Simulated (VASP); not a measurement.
# ZrOs3 (P1) in VASP: single point with PBEsol

Aim: the single point of ZrOs3 with PBEsol.

Everything below comes from runs of VASP 6.6.1. Logs are shortened: lines on timing, memory, paths and dates and some standing lists are left out, and cuts for length are marked.

## Step 1: The cell of the first run

The typed cell holds 8 atoms: a = 4.011 Å, b = 4.011 Å, c = 9.104 Å, α = 77.28°, β = 77.28°, γ = 90.00°.

## Step 2: Single point, PBEsol

Contents of INCAR:

```
SYSTEM = ZrOs3
PREC = Accurate
ENCUT = 520
EDIFF = 1E-7
ISMEAR = -1
SIGMA = 0.05
LREAL = .False.
LASPH = .True.
NELM = 60
ALGO = Normal
ISIF = 2
LWAVE = .False.
LCHARG = .False.
GGA = PS
NBANDS = 46
```

Contents of KPOINTS:

```
regular mesh
0
Gamma
  4 4 2
  0 0 0
```

Contents of POSCAR:

```
ZrOs3
1.0
    0.0000000000      4.0108110000     -0.0000001200
    4.0108110000      0.0000000000     -0.0000001200
    2.0054052500      2.0054052500     -8.6512981200
Os Zr
6 2
Direct
    0.5026968761     -0.0065976281      0.0024497989
   -0.0025681097      0.5067999458     -0.0021326349
    0.7440653667      0.2549932065      0.4979649089
    0.2536186255      0.7449713719      0.4996439633
    0.3737262439      0.3756502937      0.2523932108
    0.6183647565      0.6206091904      0.7467247992
    0.1262478195      0.1209915259      0.7640908773
    0.8948068990      0.8864597094      0.2420735891
```

Potentials or basis: VASP PAW PBE potentials, release 64 (Os, Zr_sv).

The run is started by

```console
$ cat potpaw_PBE.64/Os/POTCAR potpaw_PBE.64/Zr_sv/POTCAR > POTCAR
$ mpirun -np 1 vasp_std > vasp.out
```

OUTCAR:

```text
SYSTEM = ZrOs3
   PREC = Accurate
   ENCUT = 520
   EDIFF = 1E-7
   ISMEAR = -1
   LREAL = .False.
   LASPH = .True.
   NELM = 60
   ISIF = 2
   GGA = PS

 ion  position               nearest neighbor table
   1  0.503  0.993  0.002-   2 2.78   2 2.83   2 2.85   8 2.85   7 2.86   7 2.89   2 2.89   8 2.92
                             5 2.93   5 2.97   6 2.98   6 2.99
   2  0.997  0.507  0.998-   1 2.78   1 2.83   7 2.84   1 2.85   7 2.86   1 2.89   8 2.91   8 2.92
                             6 2.94   5 2.97   6 2.97   5 2.99
   3  0.744  0.255  0.498-   4 2.78   4 2.83   4 2.84   4 2.89   5 2.90   6 2.91   5 2.94   6 2.97
                             8 2.98   8 3.00   7 3.01   7 3.09
   4  0.254  0.745  0.500-   3 2.78   3 2.83   3 2.84   3 2.89   6 2.90   5 2.91   5 2.95   6 2.96
                             8 2.97   7 3.02   8 3.03   7 3.06
   5  0.374  0.376  0.252-   8 2.78   8 2.81   8 2.87   8 2.90   3 2.90   4 2.91   1 2.93   3 2.94
                             4 2.95   2 2.97   1 2.97   2 2.99
   6  0.618  0.621  0.747-   7 2.77   7 2.82   7 2.86   4 2.90   7 2.91   3 2.91   2 2.94   4 2.96
                             3 2.97   2 2.97   1 2.98   1 2.99
   7  0.126  0.121  0.764-   6 2.77   6 2.82   2 2.84   2 2.86   6 2.86   1 2.86   1 2.89   6 2.91
                             3 3.01   4 3.02   4 3.06   3 3.09
   8  0.895  0.886  0.242-   5 2.78   5 2.81   1 2.85   5 2.87   5 2.90   2 2.91   1 2.92   2 2.92
                             4 2.97   3 2.98   3 3.00   4 3.03

  LATTYP: Found a body centered tetragonal cell.
 ALAT       =     4.0108110000
 C/A-ratio  =     4.3139893652

  Lattice vectors:

 A1 = (  -2.0054052500,   2.0054057500,   8.6512980000)
 A2 = (   2.0054057500,  -2.0054052500,   8.6512980000)
 A3 = (   2.0054052500,   2.0054052500,  -8.6512981200)

Analysis of symmetry for initial positions (statically):
=====================================================================
 Subroutine PRICEL returns:
 Original cell was already a primitive cell.

 Routine SETGRP: Setting up the symmetry group for a
 body centered tetragonal supercell.

 Subroutine GETGRP returns: Found  1 space group operations
 (whereof  1 operations were pure point group operations)
 out of a pool of 16 trial point group operations.

The static configuration has the point symmetry C_1 .

Analysis of symmetry for dynamics (positions and initial velocities):
=====================================================================
 Subroutine PRICEL returns:
 Original cell was already a primitive cell.

 Routine SETGRP: Setting up the symmetry group for a
 body centered tetragonal supercell.

 Subroutine GETGRP returns: Found  1 space group operations
 (whereof  1 operations were pure point group operations)
 out of a pool of 16 trial point group operations.

[... 140 lines left out ...]
   NELECT =      72.0000    total number of electrons
   NUPDOWN=      -1.0000    fix difference up-down
   EMIN   =  10.00;   EMAX   =-10.00  energy-range for DOS
   EFERMI =   0.00;   METHOD = LEGACY
   ISMEAR =    -1;   SIGMA  =   0.05  broadening in eV -4-tet -1-fermi 0-gaus
   EFERMI_NEDOS =   21; number of points for ismear=-14 and -15
   IALGO  =     38    algorithm
   IMIX   =      4    mixing-type and parameters
     AMIX     =   0.40;   BMIX     =  1.00
     AMIX_MAG =   1.60;   BMIX_MAG =  1.00
  volume/ion in A,a.u.               =      17.40       117.40
  Fermi-wavevector in a.u.,A,eV,Ry     =   1.314227  2.483529 23.499888  1.727193
  Thomas-Fermi vector in A             =   2.444495
   LORBIT       =      0    0 simple, 1 ext, 2 COOP (PROOUT), +10 PAW based schemes
   GGA     = PS    functional components
   LHFCALC =     F    Hartree Fock is set to
   AEXX    =    0.0000 exact exchange contribution
   IVDW    =     0    specifies the selected vdW correction
   LEPSILON=     F    determine dielectric tensor
   LRPA    =     F    only Hartree local field effects (RPA)
 non-spin polarized calculation
  energy-cutoff  :      520.00
  volume of cell :      139.17
 maximum number of plane-waves:      3808
 NGX is ok and might be reduce to    30
   NGX = 15   NGY = 15   NGZ = 33

 number of electron      71.9999998 magnetization

 Free energy of the ion-electron system (eV)
  ---------------------------------------------------
  ext. energy  EPLUGINS =         0.00000000
  ---------------------------------------------------
  free energy    TOTEN  =       -89.93263366 eV

  energy without entropy =      -89.84059190  energy(sigma->0) =      -89.88661278

 E-fermi :   7.5421     XC(G=0): -12.8319

 val. band max:        7.5211680694   @ k =  -0.2500   0.2500   0.0000
 cond. band min:       7.5585207456   @ k =   0.2500   0.5000   0.0000
 fundamental gap:      0.0373526762
 Fermi energy:         7.5421256855

 k-point     1 :       0.0000    0.0000    0.0000
  band No.  band energies     occupation
      1     -40.4866      2.00000
      2     -40.4647      2.00000
      3     -18.6413      2.00000
      4     -18.5858      2.00000
      5     -18.5744      2.00000
      6     -18.5732      2.00000
[... 969 lines left out ...]
     45      10.7783      0.00000
     46      10.8627      0.00000

------------------------ aborting loop because EDIFF is reached ----------------------------------------

  FORCE on cell =-STRESS in cart. coord.  units (eV):
  Direction    XX          YY          ZZ          XY          YZ          ZX
  --------------------------------------------------------------------------------------
  -------------------------------------------------------------------------------------
  Total      -21.9497424    -22.1029085    -27.2171185     -0.2160320      0.1002148      0.1378952
  in kB     -252.6936590   -254.4569647   -313.3336657     -2.4870418      1.1537104      1.5875016
  external PRESSURE =    -273.4947632 kB  Pullay stress =       0.0000000 kB

 VOLUME and BASIS-vectors are now :
 -----------------------------------------------------------------------------
  energy-cutoff  :      520.00
  volume of cell :      139.17
      direct lattice vectors                 reciprocal lattice vectors
     0.000000000  4.010811000 -0.000000120     0.000000002  0.249326136  0.057794788
     4.010811000  0.000000000 -0.000000120     0.249326136  0.000000002  0.057794788
     2.005405250  2.005405250 -8.651298120    -0.000000003 -0.000000003 -0.115589591

 POSITION                                       TOTAL-FORCE (eV/Angst)
 -----------------------------------------------------------------------------------
      3.98926      2.02113     -0.02119        -0.070273      0.214508      0.008442
      4.03381      6.00164     -8.63285         0.060672     -0.093499     -0.264161
      2.02135      3.98293     -4.30804         0.127671     -0.104227     -0.161398
      3.98993      2.01921     -4.32257        -0.117865      0.186451     -0.116610
      2.01281      2.00510     -2.18353         0.105382      0.322198     -0.586815
      3.98663      3.97763     -6.46014         0.184865      0.341405      0.628381
      2.01759      2.03867     -6.61038        -0.201286     -0.443267      0.014915
      4.04088      4.07436     -2.09425        -0.089165     -0.423569      0.477247
 -----------------------------------------------------------------------------------
    total drift:                                0.000064      0.000150     -0.000098

  FREE ENERGIE OF THE ION-ELECTRON SYSTEM (eV)
  ---------------------------------------------------
  free  energy   TOTEN  =       -89.9326336606 eV

  energy  without entropy=      -89.8405919037  energy(sigma->0) =      -89.88661278
```

stdout:

```text
POSCAR found type information on POSCAR OsZr
 POSCAR found :  2 types and       8 ions
 scaLAPACK will be used
 -----------------------------------------------------------------------------
|                                                                             |
|                                                                             |
|     You enforced a specific xc type in the INCAR file but a different       |
[... 22 lines left out ...]
 -----------------------------------------------------------------------------

 POSCAR, INCAR and KPOINTS ok, starting setup
 FFT: planning ... GRIDC
 FFT: planning ... GRID_SOFT
 FFT: planning ... GRID
 WAVECAR not read
 entering main loop
```

Run time: 7.6 min. Hardware: 1 thread of Oxide Virtual Turin-like, shared host; peak memory 0.26 GiB.

Results:

- Free energy: -89.9326 eV
- Pressure: -27.3 GPa
- Largest force: 0.739 eV/Å
- Band gap on the k mesh: zero (bands 36 and 37 overlap by 1.63 eV)

Forces on the atoms (eV/Å):
```
Os  -0.070  0.215  0.008
Os   0.061 -0.093 -0.264
Os   0.128 -0.104 -0.161
Os  -0.118  0.186 -0.117
Os   0.105  0.322 -0.587
Os   0.185  0.341  0.628
Zr  -0.201 -0.443  0.015
Zr  -0.089 -0.424  0.477
```

Stress tensor (GPa, compression positive):
```
-25.27  -0.25   0.16
 -0.25 -25.45   0.12
  0.16   0.12 -31.33
```

Levels at points of the mesh, in eV from the Fermi level:
| k point | band 33 | band 34 | band 35 | band 36 | band 37 | band 38 | band 39 | band 40 |
| --- | --- | --- | --- | --- | --- | --- | --- | --- |
| (0.00, 0.00, 0.00) | 0.14 | 0.37 | 0.38 | 0.72 | 0.83 | 1.29 | 1.35 | 1.80 |
| (0.50, 0.00, 0.00) | -0.58 | -0.45 | -0.36 | -0.28 | -0.24 | -0.20 | -0.12 | 0.60 |
| (0.00, 0.50, 0.00) | -0.56 | -0.46 | -0.38 | -0.30 | -0.25 | -0.20 | -0.11 | 0.62 |
| (0.50, 0.50, 0.00) | -0.79 | -0.76 | -0.73 | -0.48 | -0.28 | 0.37 | 0.53 | 0.73 |
| (0.00, 0.00, 0.50) | -0.35 | -0.31 | 0.08 | 1.22 | 1.24 | 1.84 | 1.85 | 1.91 |
| (0.50, 0.00, 0.50) | -0.59 | -0.48 | -0.38 | -0.27 | -0.27 | -0.20 | -0.14 | 0.61 |
| (0.00, 0.50, 0.50) | -0.56 | -0.49 | -0.40 | -0.31 | -0.25 | -0.20 | -0.12 | 0.63 |
| (0.50, 0.50, 0.50) | -0.78 | -0.76 | -0.75 | -0.49 | -0.27 | 0.39 | 0.53 | 0.73 |

Caveat: the k points lie up to 0.40 Å⁻¹ apart, too coarse for converged energies and pressures of a metal; the PAW data sets were made with another functional, which shifts forces and pressure a little; spin-orbit coupling is left out, which moves the levels of the heavy elements.

The gap in the log of VASP goes by the Fermi energy; the results here count the filled bands.